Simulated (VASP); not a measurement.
# VOF₃: constrained molecular dynamics

VOF₃, molecule in box, 5 atoms in the cell. PBE, constrained or biased molecular dynamics; PAW potentials O, V, F (PBE set).

Held coordinates: R 2 5.

## Input

INCAR:
```
SYSTEM = VOF3
PREC = Normal
EDIFF = 1E-5
LREAL = .FALSE.
ALGO = Normal
NELMIN = 4
ISYM = 0
LWAVE = .FALSE.
LCHARG = .FALSE.
IBRION = 0
ISIF = 2
TEBEG = 400
POTIM = 1.0
RANDOM_SEED = 225952 0 0
ENCUT = 400
ISMEAR = 0
SIGMA = 0.02
MDALGO = 2
SMASS = 0
LBLUEOUT = .TRUE.
NSW = 40
```

KPOINTS:
```
k-points
0
Gamma
  1 1 1
```

ICONST:
```
R 2 5 0
R 2 3 7
A 5 2 3 7
M 2 5 3 7
P 2 5 2 3 7
W 2 5 2.05 9 14 7
cX 2 7
X 5 7
```

POSCAR:
```
VOF3
1.0
    9.0000000000      0.0000000000      0.0000000000
    0.0000000000      8.5000000000      0.0000000000
    0.0000000000      0.0000000000      8.5000000000
O V F
1 1 3
Direct
    0.5735277800      0.3943882400      0.6447411800
    0.5114722200      0.4946588300      0.5087647200
    0.3555055500      0.5899294100      0.5737058900
    0.4688499900      0.3723411800      0.3552588200
    0.6444944500      0.6276588200      0.4536588200
```

Commands:
```
cat potpaw_PBE.64/O/POTCAR potpaw_PBE.64/V/POTCAR potpaw_PBE.64/F/POTCAR > POTCAR
mpirun -np 1 vasp_gam > vasp.out
```

## Result

- Mean force dA/dxi (eV per unit): -0.97

The thermostat is set to 400 K; after its first fifth the run averages 383 K.

The constraints are off by 4.9e-06 at most, with SHAKETOL = 1e-05.

ICONST:
```
R 2 5 0
R 2 3 7
A 5 2 3 7
M 2 5 3 7
P 2 5 2 3 7
W 2 5 2.05 9 14 7
cX 2 7
X 5 7
```

REPORT:
```
MDALGO =   2
               SCALING =       0
                 CNEXP =     9.000   14.000
           EQUI_REGIME =      0
          SHAKEMAXITER =      1000
              SHAKETOL =   0.100000E-04
          SHAKETOLSOFT =   0.100000E-04
              SHAKESCA =    2.00000000
           RANDOM_SEED =            225952                0                0

   original number of atomic DOF:         12
   number of independent constraints:      1
   number of active DOF:                  11

========================================
         MD step No.       1
========================================

  Atomic velocities initialized by STEP_tb

  >Monit_coord
   mc> R          1.71197
   mc> A          1.92757
   mc> M          0.97652
   mc> P          0.99998
   mc> W          0.87247
   mc> cX         4.60325
   mc> X          0.64449

  SHAKE converged in   12 steps

  >Const_coord
   cc> R    1.71193   1.71193 -0.336363E-05

  >Blue_moon
        lambda        |z|^(-1/2)    GkT           |z|^(-1/2)*(lambda+GkT)
   b_m>  0.987468E+01  0.371987E+01 -0.134267E-13  0.367325E+02

  >Energies
                    E_tot             E_pot             E_kin               EPS                ES
[... 57 lines left out ...]
   mc> M          1.00724
   mc> P          1.00133
   mc> W          0.87247
   mc> cX         4.58355
   mc> X          0.65654

  SHAKE converged in    8 steps

  >Const_coord
   cc> R    1.71193   1.71194  0.471527E-05

  >Blue_moon
        lambda        |z|^(-1/2)    GkT           |z|^(-1/2)*(lambda+GkT)
   b_m> -0.858841E+00  0.371987E+01 -0.142518E-13 -0.319478E+01

  >Energies
                    E_tot             E_pot             E_kin               EPS                ES
   e_b>   -0.31835469E+02   -0.32050806E+02    0.38120473E+00    0.66761032E-03   -0.16601703E+00

  >Temperature
               T_sim     T_inst
   tmprt>    400.000    804.304

  >Thermostat:
           s(n+1) sdot(n+1)      s(n)   sdot(n)        Qs
   s_b>  -0.43866   0.00469  -0.43785  -0.00631   0.00399

           RANDOM_SEED =            225952               30                0
```

Limits: the run is only 0.04 ps long, so its averages are rough.

VASP 6.6.1 took 107 s on 1 core (Intel Xeon Platinum 8488C (Sapphire Rapids)), a shared host.
